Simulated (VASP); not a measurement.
# BW (F-43m) in VASP: relaxation of cell and atoms with r2SCAN

Aim: the relaxation of cell and atoms of BW with r2SCAN.

Everything below comes from runs of VASP 6.6.1. Logs are shortened: lines on timing, memory, paths and dates and some standing lists are left out, and cuts for length are marked.

### 1 The cell of the first run

Symmetry: F-43m, No. 216, cubic system. Conventional cell: a = 4.821 Å, b = 4.821 Å, c = 4.821 Å, α = 90.00°, β = 90.00°, γ = 90.00°. B (site symmetry -43m) has 4 W at 2.09 Å within 2.8 Å. W (site symmetry -43m) has 4 B at 2.09 Å within 2.8 Å.

### 2 Relaxation of cell and atoms, r2SCAN

Contents of POSCAR:

```
BW
1.0
    0.0000000000      2.4106855396      2.4106855396
    2.4106855396      0.0000000000      2.4106855396
    2.4106855396      2.4106855396      0.0000000000
B W
1 1
Direct
    0.0000000000      0.0000000000      0.0000000000
    0.2500000000      0.2500000000      0.2500000000
```

Contents of INCAR.step1:

```
  ALGO = Normal
  EDIFF = 1E-4
  ENCUT = 600
  GGA = PE
  ISMEAR = 0
  LASPH = T
  LCHARG = F
  LREAL = F
  LWAVE = T
  NELM = 80
  PREC = Accurate
  SIGMA = 0.1
```

Contents of INCAR.step2:

```
  ALGO = Normal
  EDIFF = 1E-6
  EDIFFG = -0.01
  ENCUT = 600
  IBRION = 2
  ISIF = 3
  ISMEAR = 0
  ISTART = 1
  LASPH = T
  LCHARG = F
  LMIXTAU = T
  LREAL = F
  LWAVE = F
  METAGGA = R2SCAN
  NELM = 80
  NSW = 100
  PREC = Accurate
  SIGMA = 0.1
```

Contents of KPOINTS:

```
k-points
0
Gamma
  20 20 20
```

Potentials or basis: VASP PAW PBE potentials, release 64 (B, W_sv).

Started as:

```bash
> cat potpaw_PBE.64/B/POTCAR potpaw_PBE.64/W_sv/POTCAR > POTCAR
> cp INCAR.step1 INCAR
> mpirun -np 1 vasp_std > vasp.out
> cp INCAR.step2 INCAR
> mpirun -np 1 vasp_std > vasp.out
```

OUTCAR:

```text
EDIFF = 1E-6
   EDIFFG = -0.01
   ENCUT = 600
   IBRION = 2
   ISIF = 3
   ISMEAR = 0
   ISTART = 1
   LASPH = T
   LREAL = F
   METAGGA = R2SCAN
   NELM = 80
   NSW = 100
   PREC = Accurate

 ion  position               nearest neighbor table
   1  0.000  0.000  0.000-   2 2.09   2 2.09   2 2.09   2 2.09
   2  0.250  0.250  0.250-   1 2.09   1 2.09   1 2.09   1 2.09

  LATTYP: Found a face centered cubic cell.
 ALAT       =     4.8213710792

  Lattice vectors:

 A1 = (   0.0000000000,   2.4106855396,   2.4106855396)
 A2 = (   2.4106855396,   0.0000000000,   2.4106855396)
 A3 = (   2.4106855396,   2.4106855396,   0.0000000000)

Analysis of symmetry for initial positions (statically):
=====================================================================
 Subroutine PRICEL returns:
 Original cell was already a primitive cell.

 Routine SETGRP: Setting up the symmetry group for a
 face centered cubic supercell.

 Subroutine GETGRP returns: Found 24 space group operations
 (whereof 24 operations were pure point group operations)
 out of a pool of 48 trial point group operations.

The static configuration has the point symmetry T_d .

Analysis of symmetry for dynamics (positions and initial velocities):
=====================================================================
 Subroutine PRICEL returns:
 Original cell was already a primitive cell.

 Routine SETGRP: Setting up the symmetry group for a
 face centered cubic supercell.

 Subroutine GETGRP returns: Found 24 space group operations
 (whereof 24 operations were pure point group operations)
 out of a pool of 48 trial point group operations.

The dynamic configuration has the point symmetry T_d .

 Subroutine INISYM returns: Found 24 space group operations
 (whereof 24 operations are pure point group operations),
 and found     1 'primitive' translations

----------------------------------------------------------------------------------------

                                     Primitive cell

  volume of cell :      28.0189

  direct lattice vectors                    reciprocal lattice vectors
     0.000000000  2.410685540  2.410685540    -0.207409881  0.207409881  0.207409881
     2.410685540  0.000000000  2.410685540     0.207409881 -0.207409881  0.207409881
     2.410685540  2.410685540  0.000000000     0.207409881  0.207409881 -0.207409881

  length of vectors
     3.409224185  3.409224185  3.409224185     0.359244451  0.359244451  0.359244451

  position of ions in fractional coordinates (direct lattice)
     0.000000000  0.000000000  0.000000000
     0.250000000  0.250000000  0.250000000

  ion indices of the primitive-cell ions
   primitive index   ion index
                 1           1
                 2           2

----------------------------------------------------------------------------------------

 KPOINTS: k-points

Automatic generation of k-mesh.
 Grid dimensions read from file:
 generate k-points for:   20   20   20

 Generating k-lattice:

  Cartesian coordinates                     Fractional coordinates (reciprocal lattice)
    -0.010370494  0.010370494  0.010370494     0.050000000  0.000000000  0.000000000
     0.010370494 -0.010370494  0.010370494     0.000000000  0.050000000  0.000000000
     0.010370494  0.010370494 -0.010370494     0.000000000  0.000000000  0.050000000

  Length of vectors
     0.017962223  0.017962223  0.017962223

  Shift w.r.t. Gamma in fractional coordinates (k-lattice)
     0.000000000  0.000000000  0.000000000

 Subroutine IBZKPT returns following result:
 ===========================================

 Found    256 irreducible k-points:

 Following reciprocal coordinates:
            Coordinates               Weight
  0.000000  0.000000  0.000000      1.000000
  0.050000  0.000000  0.000000      8.000000
  0.100000  0.000000  0.000000      8.000000
  0.150000  0.000000  0.000000      8.000000
  0.200000  0.000000  0.000000      8.000000
  0.250000  0.000000  0.000000      8.000000
[... 16 lines left out ...]
 -0.400000  0.050000  0.000000     24.000000
 -0.350000  0.050000  0.000000     24.000000
 [... further k-points ...]
   k-points           NKPTS =    256   k-points in BZ     NKDIM =    256   number of bands    NBANDS=     12
   number of dos      NEDOS =    301   number of ions     NIONS =      2
   total plane-waves  NPLWV =  21952
   dimension x,y,z NGX =    28 NGY =   28 NGZ =   28
   dimension x,y,z NGXF=    56 NGYF=   56 NGZF=   56
   ions per type =               1   1
   NGX,Y,Z   is equivalent  to a cutoff of  13.65, 13.65, 13.65 a.u.
   NGXF,Y,Z  is equivalent  to a cutoff of  27.31, 27.31, 27.31 a.u.
 SYSTEM =  unknown system
   PREC   = accura    normal or accurate (medium, high low for compatibility)
   ISTART =      1    job   : 0-new  1-cont  2-samecut
   ICHARG =      0    charge: 1-file 2-atom 10-const
   ISPIN  =      1    spin polarized calculation?
   LNONCOLLINEAR =      F non collinear calculations
   LSORBIT =      F    spin-orbit coupling
   LASPH  =      T    aspherical Exc in radial PAW
   ENCUT  =  600.0 eV  44.10 Ry    6.64 a.u.   6.81  6.81  6.81*2*pi/ulx,y,z
   NELM   =     80;   NELMIN=  2; NELMDL=  0     # of ELM steps
   EDIFF  = 0.1E-05   stopping-criterion for ELM
   LREAL  =      F    real-space projection
   EDIFFG = -.1E-01   stopping-criterion for IOM
   NSW    =    100    number of steps for IOM
   IBRION =      2    ionic relax: 0-MD 1-quasi-New 2-CG
   NFREE  =      1    steps in history (QN), initial steepest desc. (CG)
   ISIF   =      3    stress and relaxation
   ISYM   =      2    0-nonsym 1-usesym 2-fastsym
   POTIM  = 0.5000    time-step for ionic-motion
   TEBEG  =    0.0;   TEEND  =   0.0 temperature during run
   PSTRESS=    0.0 pullay stress
   NELECT =      17.0000    total number of electrons
   NUPDOWN=      -1.0000    fix difference up-down
   EMIN   =  10.00;   EMAX   =-10.00  energy-range for DOS
   EFERMI =   0.00;   METHOD = LEGACY
   ISMEAR =     0;   SIGMA  =   0.10  broadening in eV -4-tet -1-fermi 0-gaus
   EFERMI_NEDOS =   21; number of points for ismear=-14 and -15
   IALGO  =     38    algorithm
   IMIX   =      4    mixing-type and parameters
     AMIX     =   0.40;   BMIX     =  1.00
     AMIX_MAG =   1.60;   BMIX_MAG =  1.00
  volume/ion in A,a.u.               =      14.01        94.54
  Fermi-wavevector in a.u.,A,eV,Ry     =   1.385928  2.619024 26.134011  1.920796
  Thomas-Fermi vector in A             =   2.510292
   LORBIT       =      0    0 simple, 1 ext, 2 COOP (PROOUT), +10 PAW based schemes
   METAGGA = R2SCAN    functional components
   LHFCALC =     F    Hartree Fock is set to
   AEXX    =    0.0000 exact exchange contribution
   IVDW    =     0    specifies the selected vdW correction
   LEPSILON=     F    determine dielectric tensor
   LRPA    =     F    only Hartree local field effects (RPA)
 conjugate gradient relaxation of ions
 non-spin polarized calculation
 Gauss-broadening in eV      SIGMA  =   0.10
  energy-cutoff  :      600.00
  volume of cell :       28.02
 maximum number of plane-waves:       951
   NGX = 13   NGY = 13   NGZ = 13

--------------------------------------- Ionic step        1  -------------------------------------------

 number of electron      16.9999998 magnetization

 Free energy of the ion-electron system (eV)
  ---------------------------------------------------
  ext. energy  EPLUGINS =         0.00000000
  ---------------------------------------------------
  free energy    TOTEN  =       -56.87269025 eV

  energy without entropy =      -56.86518685  energy(sigma->0) =      -56.86893855

------------------------ aborting loop because EDIFF is reached ----------------------------------------

  FORCE on cell =-STRESS in cart. coord.  units (eV):
  Direction    XX          YY          ZZ          XY          YZ          ZX
  --------------------------------------------------------------------------------------
  -------------------------------------------------------------------------------------
  Total        0.2344714      0.2344714      0.2344714     -0.0000000     -0.0000000     -0.0000000
  in kB       13.4075323     13.4075323     13.4075323     -0.0000000     -0.0000000     -0.0000000
  external PRESSURE =      13.4075323 kB  Pullay stress =       0.0000000 kB

 VOLUME and BASIS-vectors are now :
 -----------------------------------------------------------------------------
  energy-cutoff  :      600.00
  volume of cell :       28.02
      direct lattice vectors                 reciprocal lattice vectors
     0.000000000  2.410685540  2.410685540    -0.207409881  0.207409881  0.207409881
     2.410685540  0.000000000  2.410685540     0.207409881 -0.207409881  0.207409881
     2.410685540  2.410685540  0.000000000     0.207409881  0.207409881 -0.207409881
[... 37 lines left out ...]
 POSITION                                       TOTAL-FORCE (eV/Angst)
 -----------------------------------------------------------------------------------
     -0.00000      2.42432      2.42432        -0.000000     -0.000000     -0.000000
      1.21216      1.21216      1.21216         0.000000      0.000000      0.000000
 -----------------------------------------------------------------------------------
    total drift:                                0.000000      0.000000      0.000000

  FREE ENERGIE OF THE ION-ELECTRON SYSTEM (eV)
  ---------------------------------------------------
  free  energy   TOTEN  =       -56.8716014415 eV

  energy  without entropy=      -56.8640288800  energy(sigma->0) =      -56.86781516

--------------------------------------- Ionic step        3  -------------------------------------------

 number of electron      16.9999998 magnetization

 Free energy of the ion-electron system (eV)
  ---------------------------------------------------
  ext. energy  EPLUGINS =         0.00000000
  ---------------------------------------------------
  free energy    TOTEN  =       -56.87346012 eV

  energy without entropy =      -56.86593295  energy(sigma->0) =      -56.86969654

 E-fermi :   6.8361     XC(G=0): -12.6731

 val. band max:        6.8356096979   @ k =   0.5000   0.3000   0.1000
 cond. band min:       6.8405079030   @ k =  -0.2000   0.2500   0.0500
 fundamental gap:      0.0048982051
 Fermi energy:         6.8361135245

 k-point     1 :       0.0000    0.0000    0.0000
  band No.  band energies     occupation
      1     -69.2529      2.00000
      2     -32.7236      2.00000
      3     -32.7236      2.00000
      4     -32.7236      2.00000
      5      -3.7415      2.00000
      6       3.0923      2.00000
      7       3.0923      2.00000
      8       3.0923      2.00000
      9       7.5990      0.00000
     10       7.5991      0.00000
     11      14.2421      0.00000
     12      17.0346      0.00000

 k-point     2 :       0.0500    0.0000    0.0000
  band No.  band energies     occupation
      1     -69.2527      2.00000
      2     -32.7291      2.00000
      3     -32.7245      2.00000
      4     -32.7245      2.00000
      5      -3.6853      2.00000
      6       3.0606      2.00000
      7       3.1199      2.00000
      8       3.1199      2.00000
      9       7.5750      0.00000
     10       7.5750      0.00000
     11      14.3368      0.00000
     12      16.9104      0.00000
[... 316 lines left out ...]
 k-point    24 :      -0.3500    0.0500    0.0000
  band No.  band energies     occupation
      1     -69.2444      2.00000
      2     -32.9076      2.00000
      3     -32.7593      2.00000
      4     -32.7521      2.00000
      5      -1.5544      2.00000
      6       2.7276      2.00000
      7       3.7339      2.00000
      8       3.7867      2.00000
      9       7.6862      0.00000
     10       8.1635      0.00000
     11      10.7032      0.00000
     12      14.6592      0.00000

 [... further k-points ...]

------------------------ aborting loop because EDIFF is reached ----------------------------------------

  FORCE on cell =-STRESS in cart. coord.  units (eV):
  Direction    XX          YY          ZZ          XY          YZ          ZX
  --------------------------------------------------------------------------------------
  -------------------------------------------------------------------------------------
  Total        0.0014958      0.0014958      0.0014958      0.0000000     -0.0000000      0.0000000
  in kB        0.0849684      0.0849684      0.0849684      0.0000000     -0.0000000      0.0000000
  external PRESSURE =       0.0849684 kB  Pullay stress =       0.0000000 kB

 VOLUME and BASIS-vectors are now :
 -----------------------------------------------------------------------------
  energy-cutoff  :      600.00
  volume of cell :       28.20
      direct lattice vectors                 reciprocal lattice vectors
    -0.000000000  2.415993670  2.415993670    -0.206954185  0.206954185  0.206954185
     2.415993670  0.000000000  2.415993670     0.206954185 -0.206954185  0.206954185
     2.415993670  2.415993670 -0.000000000     0.206954185  0.206954185 -0.206954185

 POSITION                                       TOTAL-FORCE (eV/Angst)
 -----------------------------------------------------------------------------------
      0.00000      0.00000      0.00000        -0.000000     -0.000000     -0.000000
      1.20800      1.20800      1.20800         0.000000      0.000000      0.000000
 -----------------------------------------------------------------------------------
    total drift:                                0.000000      0.000000      0.000000

  FREE ENERGIE OF THE ION-ELECTRON SYSTEM (eV)
  ---------------------------------------------------
  free  energy   TOTEN  =       -56.8734601196 eV

  energy  without entropy=      -56.8659329507  energy(sigma->0) =      -56.86969654

 reached required accuracy - stopping structural energy minimisation
```

Run time: 5.8 min. Hardware: 1 thread of Intel Xeon 6975P-C (Granite Rapids), shared host; peak memory 0.26 GiB.

What came out:

```yaml
Free_energy: -56.8735 eV
Relaxed_volume: 14.10 Å³/atom
Relaxed_cell: a = 3.417 Å, b = 3.417 Å, c = 3.417 Å, α = 60.00°, β = 60.00°, γ = 60.00°
Space_group_after_relaxing_to_0.1_Å: F-43m (No. 216)
Energy_gained_by_relaxing: 0.4 meV/atom
Ionic_steps: 3
Pressure_after_relaxing: 0.0 GPa
Band_gap_on_the_k_mesh: zero (an odd number of electrons rules out a gap without spin polarisation)
```

Step by step:
```tsv
step	energy change (eV)	largest force (eV/Å)	pressure (GPa)	volume (Å³)
1	0.0000	0.0000	1.34	28.02
2	0.0011	0.0000	-2.01	28.50
3	-0.0008	0.0000	0.01	28.20
```

Final structure:
```
B W
1.0
     0.00000    2.41599    2.41599
     2.41599    0.00000    2.41599
     2.41599    2.41599    0.00000
B W
1 1
Direct
  0.00000 0.00000 0.00000
  0.25000 0.25000 0.25000
```

Caveat: the PAW data sets were made with another functional, which shifts forces and pressure a little; spin-orbit coupling is left out, which moves the levels of the heavy elements; an odd number of electrons without spin polarisation forces a metal; a magnetic or distorted state may lie lower.
